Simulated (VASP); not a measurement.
# Si5Sn in VASP: a series of runs

Runs on Si5Sn. Level: PBE. Tasks: single point.

All numbers are computed with VASP 6.6.1; they aren't measurements. Logs are shortened: lines on timing, memory, paths and dates and some standing lists are left out, and cuts for length are marked.

## (1) The cell of the first run

The cell holds a disordered packing, 18 atoms: a = 7.521 Å, b = 6.927 Å, c = 7.218 Å, α = 89.19°, β = 90.40°, γ = 91.36°.

## (2) Single point, PBE

File INCAR:

```
PREC = Accurate
ENCUT = 520
EDIFF = 1E-6
ISMEAR = -1
SIGMA = 0.2585
LREAL = Auto
LASPH = True
NELM = 80
ALGO = Normal
ISIF = 2
LWAVE = False
LCHARG = False
GGA = PE
ISYM = 0
NBANDS = 66
```

File KPOINTS:

```
Automatic mesh
0
Gamma
  1 1 1
  0.25 0.25 0.25
```

File POSCAR:

```
Si5Sn
1.0
    7.5203950000     -0.0852670000     -0.0251750000
   -0.0852670000      6.9258340000      0.0495830000
   -0.0251750000      0.0495830000      7.2173390000
Si Sn
15 3
Direct
    0.5205105483      0.3807976876      0.4538410571
    0.1743499755      0.5770825800      0.4420092745
    0.3466057063      0.4972789890      0.0865276267
    0.7283634820      0.6385638353      0.9935914940
    0.7182251827      0.3569036795      0.8600582519
    0.2928324792      0.1319018827      0.3672307711
    0.7636507519     -0.0428404019      0.8247931909
    0.9334893255      0.8854114605      0.3000229361
    1.0147062632      0.0493657379      0.5504921591
    1.0214799453      0.2558820267     -0.0825668076
    0.5119097668      0.7360637986      0.2764924963
    0.1711006271     -0.0447698561      0.0633045340
    0.8605010541      0.7197186063      0.6093973563
    0.2303954782      0.9188450052      0.7269054584
    0.4999465992      0.7819144184      0.6588444152
    0.9238236823      0.4215241347      0.2833327948
    0.6089681373      0.1192065225      0.1914022822
    0.3203749412      0.3197966444      0.8045285059
```

Potentials or basis: VASP PAW PBE potentials, release 64 (Si, Sn_d).

Run with:

```bash
> cat potpaw_PBE.64/Si/POTCAR potpaw_PBE.64/Sn_d/POTCAR > POTCAR
> mpirun -np 1 vasp_std > vasp.out
```

OUTCAR:

```text
PREC = Accurate
   ENCUT = 520
   EDIFF = 1E-6
   ISMEAR = -1
   LREAL = Auto
   LASPH = True
   NELM = 80
   ISIF = 2
   GGA = PE
   ISYM = 0

 ion  position               nearest neighbor table
   1  0.521  0.381  0.454-   6 2.48  17 2.74  11 2.76   2 2.97  18 2.97   3 3.05  16 3.29
   2  0.174  0.577  0.442-  16 2.44  13 2.86   3 2.95   1 2.97  11 2.99   8 3.00  18 3.34
   3  0.347  0.497  0.087-  18 2.40  11 2.47   2 2.95   1 3.05   4 3.09  17 3.39
   4  0.728  0.639  0.994-   5 2.19   7 2.52  11 2.72  16 2.96  13 2.99   3 3.09  15 3.12
   5  0.718  0.357  0.860-   4 2.19  10 2.43   7 2.81  17 2.99  18 3.02  16 3.44
   6  0.293  0.132  0.367-   1 2.48   9 2.53  12 2.67  17 2.71  14 3.00  18 3.43
   7  0.764  0.957  0.825-  13 2.41   4 2.52  15 2.60   9 2.80   5 2.81  10 2.88  17 3.13
   8  0.933  0.885  0.300-   9 2.22  12 2.51  13 2.55   2 3.00  17 3.05  16 3.22
   9  0.015  0.049  0.550-   8 2.22  14 2.25   6 2.53  13 2.57   7 2.80  10 3.03  16 3.28
  10  0.021  0.256  0.917-  18 2.43   5 2.43  12 2.60   7 2.88  16 3.00   9 3.03
  11  0.512  0.736  0.276-   3 2.47   4 2.72   1 2.76  15 2.78  17 2.80   2 2.99
  12  0.171  0.955  0.063-  14 2.49   8 2.51  10 2.60   6 2.67  18 3.30
  13  0.861  0.720  0.609-   7 2.41   8 2.55   9 2.57  15 2.78   2 2.86   4 2.99  16 3.20
  14  0.230  0.919  0.727-   9 2.25  15 2.32  12 2.49  18 2.90   6 3.00
  15  0.500  0.782  0.659-  14 2.32   7 2.60  13 2.78  11 2.78   4 3.12
  16  0.924  0.422  0.283-   2 2.44   4 2.96  10 3.00  17 3.20  13 3.20   8 3.22   9 3.28   1 3.29
                             5 3.44
  17  0.609  0.119  0.191-   6 2.71   1 2.74  11 2.80   5 2.99   8 3.05   7 3.13  16 3.20   3 3.39

  18  0.320  0.320  0.805-   3 2.40  10 2.43  14 2.90   1 2.97   5 3.02  12 3.30   2 3.34   6 3.43

IMPORTANT INFORMATION: All symmetrisations will be switched off!
NOSYMM: (Re-)initialisation of all symmetry stuff for point group C_1.

----------------------------------------------------------------------------------------

                                     Primitive cell

  volume of cell :     375.8400

  direct lattice vectors                    reciprocal lattice vectors
     7.520395000 -0.085267000 -0.025175000     0.132991782  0.001634080  0.000452666
    -0.085267000  6.925834000  0.049583000     0.001634080  0.144414123 -0.000986423
    -0.025175000  0.049583000  7.217339000     0.000452666 -0.000986423  0.138563577

  length of vectors
     7.520920502  6.926536330  7.217553221     0.133002591  0.144426736  0.138567827

  position of ions in fractional coordinates (direct lattice)
     0.520510548  0.380797688  0.453841057
     0.174349976  0.577082580  0.442009275
     0.346605706  0.497278989  0.086527627
     0.728363482  0.638563835  0.993591494
     0.718225183  0.356903680  0.860058252
     0.292832479  0.131901883  0.367230771
[... 10 lines left out ...]
     0.608968137  0.119206523  0.191402282
     0.320374941  0.319796644  0.804528506

  ion indices of the primitive-cell ions
   primitive index   ion index
                 1           1
                 2           2
                 3           3
                 4           4
                 5           5
                 6           6
[... 10 lines left out ...]
                17          17
                18          18

----------------------------------------------------------------------------------------

 KPOINTS: Automatic mesh

Automatic generation of k-mesh.
 Grid dimensions read from file:
 generate k-points for:    1    1    1

 Generating k-lattice:

  Cartesian coordinates                     Fractional coordinates (reciprocal lattice)
     0.132991782  0.001634080  0.000452666     1.000000000  0.000000000 -0.000000000
     0.001634080  0.144414123 -0.000986423     0.000000000  1.000000000 -0.000000000
     0.000452666 -0.000986423  0.138563577    -0.000000000 -0.000000000  1.000000000

  Length of vectors
     0.133002591  0.144426736  0.138567827

  Shift w.r.t. Gamma in fractional coordinates (k-lattice)
     0.250000000  0.250000000  0.250000000

 Subroutine IBZKPT returns following result:
 ===========================================

 Found      1 irreducible k-points:

 Following reciprocal coordinates:
            Coordinates               Weight
  0.250000  0.250000  0.250000      2.000000
   k-points           NKPTS =      1   k-points in BZ     NKDIM =      1   number of bands    NBANDS=     66
   number of dos      NEDOS =    301   number of ions     NIONS =     18
   total plane-waves  NPLWV = 163296
   dimension x,y,z NGX =    56 NGY =   54 NGZ =   54
   dimension x,y,z NGXF=   112 NGYF=  108 NGZF=  108
   ions per type =              15   3
   NGX,Y,Z   is equivalent  to a cutoff of  12.38, 12.96, 12.44 a.u.
   NGXF,Y,Z  is equivalent  to a cutoff of  24.76, 25.92, 24.88 a.u.
 SYSTEM =  unknown system
   PREC   = accura    normal or accurate (medium, high low for compatibility)
   ISTART =      0    job   : 0-new  1-cont  2-samecut
   ICHARG =      2    charge: 1-file 2-atom 10-const
   ISPIN  =      1    spin polarized calculation?
   LNONCOLLINEAR =      F non collinear calculations
   LSORBIT =      F    spin-orbit coupling
   LASPH  =      T    aspherical Exc in radial PAW
   ENCUT  =  520.0 eV  38.22 Ry    6.18 a.u.  13.98 12.88 13.42*2*pi/ulx,y,z
   NELM   =     80;   NELMIN=  2; NELMDL= -5     # of ELM steps
   EDIFF  = 0.1E-05   stopping-criterion for ELM
   LREAL  =      T    real-space projection
   EDIFFG = 0.1E-04   stopping-criterion for IOM
   NSW    =      0    number of steps for IOM
   IBRION =     -1    ionic relax: 0-MD 1-quasi-New 2-CG
   NFREE  =      0    steps in history (QN), initial steepest desc. (CG)
   ISIF   =      2    stress and relaxation
   ISYM   =      0    0-nonsym 1-usesym 2-fastsym
   POTIM  = 0.5000    time-step for ionic-motion
   TEBEG  =    0.0;   TEEND  =   0.0 temperature during run
   PSTRESS=    0.0 pullay stress
   NELECT =     102.0000    total number of electrons
   NUPDOWN=      -1.0000    fix difference up-down
   EMIN   =  10.00;   EMAX   =-10.00  energy-range for DOS
   EFERMI =   0.00;   METHOD = LEGACY
   ISMEAR =    -1;   SIGMA  =   0.26  broadening in eV -4-tet -1-fermi 0-gaus
   EFERMI_NEDOS =   21; number of points for ismear=-14 and -15
   IALGO  =     38    algorithm
   IMIX   =      4    mixing-type and parameters
     AMIX     =   0.40;   BMIX     =  1.00
     AMIX_MAG =   1.60;   BMIX_MAG =  1.00
  volume/ion in A,a.u.               =      20.88       140.91
  Fermi-wavevector in a.u.,A,eV,Ry     =   1.059922  2.002962 15.285255  1.123435
  Thomas-Fermi vector in A             =   2.195285
   LORBIT       =      0    0 simple, 1 ext, 2 COOP (PROOUT), +10 PAW based schemes
   GGA     = PE    functional components
   LHFCALC =     F    Hartree Fock is set to
   AEXX    =    0.0000 exact exchange contribution
   IVDW    =     0    specifies the selected vdW correction
   LEPSILON=     F    determine dielectric tensor
   LRPA    =     F    only Hartree local field effects (RPA)
 non-spin polarized calculation
  energy-cutoff  :      520.00
  volume of cell :      375.84
 maximum number of plane-waves:     10128
 NGX is ok and might be reduce to    56
   NGX = 27   NGY = 25   NGZ = 27

 number of electron     101.9999997 magnetization

 Free energy of the ion-electron system (eV)
  ---------------------------------------------------
  ext. energy  EPLUGINS =         0.00000000
  ---------------------------------------------------
  free energy    TOTEN  =       -81.35573193 eV

  energy without entropy =      -79.61398819  energy(sigma->0) =      -80.48486006

 E-fermi :   6.5809     XC(G=0):  -9.8668

 val. band max:        6.4209988442   @ k =   0.2500   0.2500   0.2500
 cond. band min:       6.7376889432   @ k =   0.2500   0.2500   0.2500
 fundamental gap:      0.3166900990
 Fermi energy:         6.5809286750

 k-point     1 :       0.2500    0.2500    0.2500
  band No.  band energies     occupation
      1     -14.9015      2.00000
      2     -14.8966      2.00000
      3     -14.8768      2.00000
      4     -14.8615      2.00000
      5     -14.8593      2.00000
      6     -14.8489      2.00000
[... 55 lines left out ...]
     62       8.9406      0.00022
     63       9.0760      0.00013
 [bands above 63 left out]

------------------------ aborting loop because EDIFF is reached ----------------------------------------

  FORCE on cell =-STRESS in cart. coord.  units (eV):
  Direction    XX          YY          ZZ          XY          YZ          ZX
  --------------------------------------------------------------------------------------
  -------------------------------------------------------------------------------------
  Total       -3.3073929      5.2309594     -5.3960785     10.7775892     15.4976657      9.9754057
  in kB      -14.0991638     22.2991808    -23.0030713     45.9440407     66.0653670     42.5243938
  external PRESSURE =      -4.9343514 kB  Pullay stress =       0.0000000 kB

 VOLUME and BASIS-vectors are now :
 -----------------------------------------------------------------------------
  energy-cutoff  :      520.00
  volume of cell :      375.84
      direct lattice vectors                 reciprocal lattice vectors
     7.520395000 -0.085267000 -0.025175000     0.132991782  0.001634080  0.000452666
    -0.085267000  6.925834000  0.049583000     0.001634080  0.144414123 -0.000986423
    -0.025175000  0.049583000  7.217339000     0.000452666 -0.000986423  0.138563577

 POSITION                                       TOTAL-FORCE (eV/Angst)
 -----------------------------------------------------------------------------------
      3.87055      2.61546      3.28130        -0.088517      0.985272      0.816905
      1.25085      4.00383      3.21436         1.846352      0.992855      0.947858
      2.56203      3.41881      0.64043        -0.122140      1.035320      2.589176
      5.39812      4.40975      7.18441        -0.178813      2.385638      1.415496
      5.34925      2.45326      6.20695        -0.233359     -2.197679     -1.392946
      2.18172      0.90677      2.64960        -0.846471      0.300856     -0.376387
[... 10 lines left out ...]
      4.56470      0.78317      1.37200         0.558132     -0.657356     -1.037488
      2.36182      2.22743      5.81435         2.352001     -0.454707     -2.986535
 -----------------------------------------------------------------------------------
    total drift:                                0.002762      0.009697      0.013339

  FREE ENERGIE OF THE ION-ELECTRON SYSTEM (eV)
  ---------------------------------------------------
  free  energy   TOTEN  =       -81.3557319285 eV

  energy  without entropy=      -79.6139881914  energy(sigma->0) =      -80.48486006
```

It took 48 s on 1 thread of Intel Xeon 8259CL, shared host; peak memory 0.36 GiB.

Results:

| Item | Value |
| --- | --- |
| Free energy | -81.3557 eV |
| Pressure | -0.5 GPa |
| Largest force | 3.829 eV/Å |

Forces on the atoms (eV/Å):
```
Si  -0.089  0.985  0.817
Si   1.846  0.993  0.948
Si  -0.122  1.035  2.589
Si  -0.179  2.386  1.415
Si  -0.233 -2.198 -1.393
Si  -0.846  0.301 -0.376
Si  -0.054  0.081 -0.103
Si  -0.768 -1.173 -1.355
Si  -0.313  1.408  1.061
Si  -2.450 -0.480  1.115
Si   0.369 -0.584  0.556
Si  -0.261  0.613  0.528
Si   0.133 -0.292 -0.451
Si   0.497 -0.818  0.513
Si   0.858 -0.539 -0.595
Sn  -1.298 -0.607 -1.245
Sn   0.558 -0.657 -1.037
Sn   2.352 -0.455 -2.987
```

Caveat: the k points lie up to 0.91 Å⁻¹ apart, too coarse for converged energies, forces and pressures; the atoms stand as in a frame of molecular dynamics; so wide a smearing shifts energies and pressures; spin-orbit coupling is left out, which moves the levels of the heavy elements.

## (3) Single point, PBE

File INCAR:

```
SYSTEM = Si5Sn
PREC = Accurate
ENCUT = 520
EDIFF = 1E-6
ISMEAR = -1
SIGMA = 0.2585
LREAL = Auto
LASPH = .True.
NELM = 100
ALGO = Normal
ISIF = 2
LWAVE = .False.
LCHARG = .False.
GGA = PE
NBANDS = 66
ISYM = 0
```

KPOINTS is that of step 2.

File POSCAR:

```
Si5Sn
1.0
    7.5203950000     -0.0852670000     -0.0251750000
   -0.0852670000      6.9258340000      0.0495830000
   -0.0251750000      0.0495830000      7.2173390000
Si Sn
15 3
Direct
    0.6374276086      0.4740100379      0.4775367210
    0.1880037815      0.7103038262      0.5675559927
    0.3420516172      0.4808201062      0.2371473262
    0.5503015094      0.6852898057      1.0027453492
    0.6530757095      0.2952200024      0.8233079100
    0.2690040275      0.2106278652      0.3472467643
    0.7798981279     -0.0771934707      0.8609349539
    0.9502400225      0.9937061480      0.3059373213
    0.9780222313      0.0571887124      0.5878525481
    0.9408726638      0.2492460780     -0.1280392814
    0.5545327921      0.7614989174      0.3579705709
    0.0866785933     -0.0153234216     -0.0008007224
    0.8754844165      0.6780390387      0.5690277415
    0.2731606738      0.9656434666      0.7132331348
    0.5464234660      0.8144242197      0.6579460400
    0.8995146549      0.4094337084      0.2485532867
    0.6168851254      0.0813638594      0.1876925580
    0.3519794182      0.3444685532      0.7623219995
```

Potentials or basis: VASP PAW PBE potentials, release 64 (Si, Sn_d).

Run with:

```bash
> cat potpaw_PBE.64/Si/POTCAR potpaw_PBE.64/Sn_d/POTCAR > POTCAR
> mpirun -np 1 vasp_std > vasp.out
```

It took 60 s on 1 thread of Intel Xeon 8259CL, shared host; peak memory 0.36 GiB.

The run converged. Its results:

| Property | Result |
| --- | --- |
| Free energy | -80.1385 eV |
| Pressure | 4.3 GPa |
| Largest force | 3.850 eV/Å |

Forces in eV/Å, atoms in the order of the input:
```
Si  -0.387 -1.778  0.277
Si  -0.418 -2.648 -1.947
Si   0.638  3.655 -1.029
Si   0.388 -0.956  0.117
Si   1.339 -0.226  0.909
Si  -1.187 -2.805  0.836
Si   0.151 -0.481 -0.621
Si   0.101 -0.966 -2.830
Si   0.682  0.232  3.163
Si   1.684  1.195 -0.007
Si  -0.511 -0.685 -1.863
Si   0.260 -0.443  0.509
Si   0.303  0.684  0.379
Si   0.343  1.980  1.279
Si  -0.078  0.361  2.360
Sn   0.854  0.367 -0.830
Sn  -0.814  1.402 -0.309
Sn  -3.349  1.114 -0.393
```

Stress tensor (GPa, compression positive):
```
4.85 2.78 3.27
2.78 7.87 3.91
3.27 3.91 0.24
```

Levels at points of the mesh, in eV from the Fermi level:
| k point | band 47 | band 48 | band 49 | band 50 | band 51 | band 52 | band 53 | band 54 | band 55 | band 56 |
| --- | --- | --- | --- | --- | --- | --- | --- | --- | --- | --- |
| (0.25, 0.25, 0.25) | -0.98 | -0.82 | -0.53 | -0.31 | -0.20 | 0.25 | 0.34 | 0.44 | 0.71 | 1.08 |

Caveat: the k points lie up to 0.91 Å⁻¹ apart, too coarse for converged energies, forces and pressures; the atoms stand as in a frame of molecular dynamics; so wide a smearing shifts energies and pressures; spin-orbit coupling is left out, which moves the levels of the heavy elements.

(Part 1 of 3 ends here.)
